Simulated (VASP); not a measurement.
These are PBE GGA with D3 dispersion (Becke-Johnson damping), VASP's PBE PAW potentials (set 64) (plane waves; VASP) values and carry that method's errors.

The input files of a VASP run:

INCAR:
```
! general
SYSTEM  = MoS2 on Au
PREC    = Normal
ENCUT   = 350
LREAL   = Auto
LASPH   = .TRUE.
SYMPREC = 1E-4

! electronic loop
EDIFF   = 1E-6
NELM    = 100
NELMIN  = 4
ALGO    = Normal
LMAXMIX = 6

! smearing
ISMEAR  = 1
SIGMA   = 0.1

! functional
GGA     = PE
IVDW    = 12

! output
LWAVE   = .FALSE.
LCHARG  = .FALSE.
LORBIT  = 11
LVHAR   = .TRUE.

! other
LDIPOL  = .TRUE.
IDIPOL  = 3
DIPOL   = 0.5 0.5 0.5
```

### KPOINTS
```
Regular mesh
0
G
  4 4 1
0 0 0
```

POSCAR:
```
MoS2 on Au
1
    8.3605740000     0.0000000000     0.0000000000
   -4.1802870000     7.2404690000     0.0000000000
    0.0000000000     0.0000000000    28.1401670000
Au Mo S
36 7 14
Direct
  1.0000000000   0.0000000000   0.2576245409
  0.2221684312   0.1111761205   0.3478836197
  0.1106252346   0.2224296527   0.4367526836
  0.0000000000   0.0000000000   0.5257154662
  0.0001560867   0.3334382964   0.2576167132
  0.2225799788   0.4447317751   0.3479665847
  0.1116594984   0.5560145051   0.4375247313
  0.9994012993   0.3348691676   0.5265222253
  0.9999830232   0.6666774051   0.2576268934
  0.2221517963   0.7774200212   0.3479665847
  0.1118044181   0.8893747654   0.4367526836
  0.9999273958   0.6688932319   0.5265164693
  0.3332822097   0.9998439133   0.2576167132
  0.5550599103   0.1107114442   0.3480904861
  0.4440441050   0.2224519892   0.4366290984
  0.3354678684   0.0005987007   0.5265222253
  0.3333225949   0.3333056181   0.2576268934
  0.5556525339   0.4449400897   0.3480904861
  0.4439854949   0.5556459933   0.4375247313
  0.3311067681   0.3310341639   0.5265164693
  0.3333330000   0.6666670000   0.2573432185
  0.5552682249   0.7778482037   0.3479665847
  0.4443540067   0.8883405016   0.4375247313
  0.3333330000   0.6666670000   0.5285684436
  0.6666943819   0.0000169768   0.2576268934
  0.8888238795   0.1109923107   0.3478836197
  0.7775480108   0.2215921158   0.4366290984
  0.6689658361   0.0000726042   0.5265164693
  0.6666670000   0.3333330000   0.2579625933
  0.8892885558   0.4443474661   0.3480904861
  0.7784078842   0.5559558950   0.4366290984
  0.6666670000   0.3333330000   0.5250915518
  0.6665617036   0.6667177903   0.2576167132
  0.8890076893   0.7778315688   0.3478836197
  0.7775703473   0.8881955819   0.4367526836
  0.6651308324   0.6645321316   0.5265222253
  0.2373767685   0.0469594535   0.6768120482
  0.3813851860   0.4768007393   0.6767258657
  0.5231992607   0.9045844467   0.6767258657
  0.6666670000   0.3333330000   0.6763953297
  0.8095826850   0.7626232315   0.6768120482
  0.9530405465   0.1904173150   0.6768120482
  0.0954155533   0.6186148140   0.6767258657
  0.1909820779   0.2386456822   0.7325398766
  0.1921647244   0.2383545949   0.6211888032
  0.3333330000   0.6666670000   0.7325165851
  0.3333330000   0.6666670000   0.6209826900
  0.4763444156   0.0956736205   0.7324224788
  0.4737441265   0.0935475000   0.6211252829
  0.6193292049   0.5236555844   0.7324224788
  0.6198033735   0.5262558735   0.6211252829
  0.7613543178   0.9523363957   0.7325398766
  0.7616454051   0.9538101295   0.6211888032
  0.9043263795   0.3806707951   0.7324224788
  0.9064525000   0.3801966265   0.6211252829
  0.0476636043   0.8090179221   0.7325398766
  0.0461898705   0.8078352756   0.6211888032
```

POTCAR, in this order: Au Mo S (PBE.64 set). Program: vasp_std. Read from the step before: WAVECAR.

The run wrote:

File OSZICAR:
```
       N       E                     dE             d eps       ncg     rms          rms(c)
DAV:   1    -0.261632686719E+03   -0.26163E+03   -0.16374E-04  3304   0.114E-01    0.492E-02
DAV:   2    -0.261634725951E+03   -0.20392E-02   -0.30269E-03  3703   0.514E-01    0.190E-01
DAV:   3    -0.261632501182E+03    0.22248E-02   -0.16293E-03  3824   0.393E-01    0.140E-02
DAV:   4    -0.261632509655E+03   -0.84722E-05   -0.54018E-05  2784   0.130E-02    0.666E-03
DAV:   5    -0.261632509348E+03    0.30667E-06   -0.39181E-06  2376   0.613E-03
   1 F= -.29080119E+03 E0= -.29079519E+03  d E =-.180009E-01
```

File OUTCAR:
```
------------------------ aborting loop because EDIFF is reached ----------------------------------------
 Edisp (eV)  -29.16868
  FORCE on cell =-STRESS in cart. coord.  units (eV):
  Direction    XX          YY          ZZ          XY          YZ          ZX
  --------------------------------------------------------------------------------------
  Total      10.36075    10.36074     6.94468     0.00000     0.00000    -0.00000
  in kB       9.74478     9.74478     6.53181     0.00000     0.00000    -0.00000
  external pressure =        8.67 kB  Pullay stress =        0.00 kB
  volume of cell :     1703.45
      direct lattice vectors                 reciprocal lattice vectors
     8.360574000  0.000000000  0.000000000     0.119609012  0.069056300  0.000000000
    -4.180287000  7.240469000  0.000000000     0.000000000  0.138112600  0.000000000
     0.000000000  0.000000000 28.140167000     0.000000000  0.000000000  0.035536392
 POSITION                                       TOTAL-FORCE (eV/Angst)
 -----------------------------------------------------------------------------------
      0.00000      0.00000      7.24960         0.000000     -0.000000     -0.102546
      1.39271      0.80497      9.78950         0.004105      0.003715      0.038099
     -0.00493      1.61050     12.29029        -0.003952     -0.009407     -0.089048
      0.00000      0.00000     14.79372         0.000000     -0.000000     -0.003069
     -1.39256      2.41425      7.24938         0.001577     -0.000151     -0.109575
      0.00179      3.22007      9.79184        -0.001884     -0.004038      0.063615
     -1.39076      4.02581     12.31202        -0.018629     -0.008205     -0.025396
      6.95572      2.42461     14.81642         0.015958     -0.009324      0.003298
      5.57353      4.82706      7.24966         0.001291      0.000694     -0.110855
     -1.39252      5.62889      9.79184        -0.002555      0.003651      0.063615
     -2.78309      6.43949     12.29029        -0.006171      0.008126     -0.089048
      5.56380      4.84310     14.81626        -0.001348     -0.018556      0.003164
     -1.39320      7.23934      7.24938        -0.000919     -0.001290     -0.109575
      4.17781      0.80160      9.79532         0.003221      0.010699      0.060416
      2.78255      1.61066     12.28682        -0.001726      0.002831     -0.111610
      2.80220      0.00433     14.81642        -0.016053     -0.009158      0.003298
      1.39346      2.41329      7.24966        -0.001246      0.000771     -0.110855
      2.78560      3.22157      9.79532         0.007655     -0.008139      0.060416
      1.38921      4.02314     12.31202         0.016420     -0.012030     -0.025396
      1.38442      2.39684     14.81626         0.016744      0.008110      0.003164
     -0.00000      4.82698      7.24168        -0.000000     -0.000000     -0.135405
      1.39073      5.63199      9.79184         0.004439      0.000387      0.063615
      0.00154      6.43200     12.31202         0.002208      0.020235     -0.025396
     -0.00000      4.82698     14.87400         0.000000     -0.000000     -0.038117
      5.57388      0.00012      7.24966        -0.000044     -0.001465     -0.110855
      6.96710      0.80364      9.78950        -0.005270      0.001697      0.038099
      5.57443      1.60443     12.28682        -0.001589     -0.002910     -0.111610
      5.59263      0.00053     14.81626        -0.015396      0.010446      0.003164
      4.18029      2.41349      7.25911         0.000000     -0.000000     -0.090362
      5.57746      3.21728      9.79532        -0.010876     -0.002560      0.060416
      4.18388      4.02538     12.28682         0.003315      0.000079     -0.111610
      4.18029      2.41349     14.77616         0.000000     -0.000000     -0.034496
      2.78577      4.82735      7.24938        -0.000658      0.001441     -0.109575
      4.18106      5.63187      9.78950         0.001165     -0.005412      0.038099
      2.78802      6.43095     12.29029         0.010123      0.001282     -0.089048
      2.78294      4.81152     14.81642         0.000096      0.018482      0.003298
      1.78830      0.34001     19.04560         0.008494      0.046101      0.124915
      1.19544      3.45226     19.04318         0.038089     -0.018832      0.121807
      0.59282      6.54962     19.04318        -0.002735      0.042402      0.121807
      4.18029      2.41349     19.03388         0.000000     -0.000000      0.179204
      3.58059      5.52175     19.04560         0.035678     -0.030406      0.124915
      7.17197      1.37871     19.04560        -0.044171     -0.015695      0.124915
     -1.78826      4.47906     19.04318        -0.035354     -0.023570      0.121807
      0.59911      1.72791     20.61379         0.021666     -0.013815     -0.017837
      0.61022      1.72580     17.48036        -0.010477     -0.019653      0.065994
     -0.00000      4.82698     20.61314         0.000000     -0.000000     -0.028816
     -0.00000      4.82698     17.47456         0.000000     -0.000000      0.199649
      3.58257      0.69272     20.61049        -0.005888      0.009359     -0.058251
      3.56972      0.67733     17.47857         0.014889     -0.002887      0.059250
      2.98892      3.79151     20.61049         0.011049      0.000419     -0.058251
      2.98201      3.81034     17.47857        -0.009945     -0.011451      0.059250
      2.38432      6.89536     20.61379         0.001131      0.025671     -0.017837
      2.38059      6.90603     17.48036         0.022259      0.000753      0.065994
      5.96937      2.75624     20.61049        -0.005162     -0.009778     -0.058251
      5.98913      2.75280     17.47857        -0.004945      0.014338      0.059250
     -2.98343      5.85767     20.61379        -0.022797     -0.011856     -0.017837
     -2.99081      5.84911     17.48036        -0.011782      0.018900      0.065994
 -----------------------------------------------------------------------------------
    total drift:                                0.004562     -0.002419      0.009242
  FREE ENERGIE OF THE ION-ELECTRON SYSTEM (eV)
  ---------------------------------------------------
  free  energy   TOTEN  =      -290.8011899748 eV

  energy  without entropy=     -290.7831890584  energy(sigma->0) =     -290.79518967

 total charge

# of ion       s       p       d       tot
------------------------------------------
    1        0.582   0.304   8.749   9.635
    2        0.552   0.358   8.768   9.678
    3        0.553   0.363   8.768   9.684
    4        0.586   0.319   8.764   9.668
    5        0.582   0.304   8.750   9.635
    6        0.552   0.357   8.768   9.677
    7        0.548   0.364   8.767   9.679
    8        0.578   0.329   8.758   9.666
    9        0.582   0.304   8.750   9.635
   10        0.552   0.357   8.768   9.677
   11        0.553   0.363   8.768   9.684
   12        0.578   0.329   8.759   9.666
   13        0.582   0.304   8.750   9.635
   14        0.551   0.358   8.767   9.677
   15        0.554   0.363   8.767   9.684
   16        0.578   0.329   8.758   9.666
   17        0.582   0.304   8.750   9.635
   18        0.551   0.358   8.767   9.677
   19        0.548   0.364   8.767   9.679
   20        0.578   0.329   8.759   9.666
   21        0.583   0.303   8.750   9.635
   22        0.552   0.357   8.768   9.677
   23        0.548   0.364   8.767   9.679
   24        0.571   0.359   8.742   9.672
   25        0.582   0.304   8.750   9.635
   26        0.552   0.358   8.768   9.678
...
```
(Selected blocks of OUTCAR.)

This is a static run: the electronic loop converged, and the atoms were held fixed. The structure is not relaxed, with forces of up to 0.2 eV/Å left.

The cell is a stack of two materials on one in-plane lattice, with the gold compressed in plane to fit the MoS2.
